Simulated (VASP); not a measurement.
VASP runs on Pt$_{3}$Ti (atoms displaced from the space group 221 structure) share one base input (PBE GGA, plane waves, VASP's PBE PAW potentials (set 64)) and change the settings named in each case.

INCAR:
```
ALGO = Normal
EDIFF = 1E-6
ENCUT = 300
GGA = PE
ISIF = 2
ISMEAR = 0
LASPH = .TRUE.
LCHARG = .FALSE.
LMAXMIX = 6
LREAL = .FALSE.
LWAVE = .FALSE.
NELM = 100
PREC = Accurate
SIGMA = 0.1
SYSTEM = Pt3Ti
```

KPOINTS:
```
Automatic mesh
0
Gamma
5 5 5
0 0 0
```

POSCAR:
```
Pt3Ti
1
    3.9200000000     0.0000000000     0.0000000000
    0.0000000000     3.9200000000     0.0000000000
    0.0000000000     0.0000000000     3.9200000000
Ti Pt
1 3
Direct
 -0.0062980000   0.0137430000   0.0128030000
  0.0102210000   0.4885020000   0.4920370000
  0.4883600000   0.0102460000   0.4928190000
  0.5077170000   0.4875090000   0.0023410000
```

POTCAR, in this order: Ti_sv Pt (PBE.64 set). Program: vasp_std.

```json
[
 {"change": "base run", "E(σ→0) (eV/atom)": "-7.3504", "pressure (GPa)": "6.19", "largest force (eV/Å)": "1.436", "−TS (eV)": "-0.0077"},
 {"change": "GGA = PS", "E(σ→0) (eV/atom)": "-8.1593", "pressure (GPa)": "-3.07", "largest force (eV/Å)": "1.340", "−TS (eV)": "-0.0077"},
 {"change": "GGA_COMPAT = .FALSE., LNONCOLLINEAR = .TRUE., LSORBIT = .TRUE., MAGMOM = 0.0 0.0 0.0 0.0 0.0 0.0 0.0 0.0 0.0 0.0 0.0 0.0, program vasp_ncl", "E(σ→0) (eV/atom)": "-7.6184", "pressure (GPa)": "6.11", "largest force (eV/Å)": "1.430", "−TS (eV)": "-0.0076"},
 {"change": "KPOINTS 6×6×6 Γ-centred mesh", "E(σ→0) (eV/atom)": "-7.3510", "pressure (GPa)": "___", "largest force (eV/Å)": "___", "−TS (eV)": "___"}
]
```

### Question
Fill in the missing entries.

### Answer

- KPOINTS 6×6×6 Γ-centred mesh, pressure (GPa): 6.15
- KPOINTS 6×6×6 Γ-centred mesh, largest force (eV/Å): 1.454
- KPOINTS 6×6×6 Γ-centred mesh, −TS (eV): -0.0058

Energies of different potentials or functionals have different zeros.  Unless said otherwise, spin-orbit coupling is left out, though it shifts the bands of the heavy elements here. At 300 eV the pressure can carry a Pulay error.

Left out are runs that ran out of time, are held back, or changed the cell or the kind of run, fixed moments of cells without a moment, rows past the twelfth, gaps on odd meshes, pressures of charged cells and columns that move by less than the noise.

The structure is a typed Pt3Ti crystal. The cell was not relaxed at this level, its atoms were moved at random.
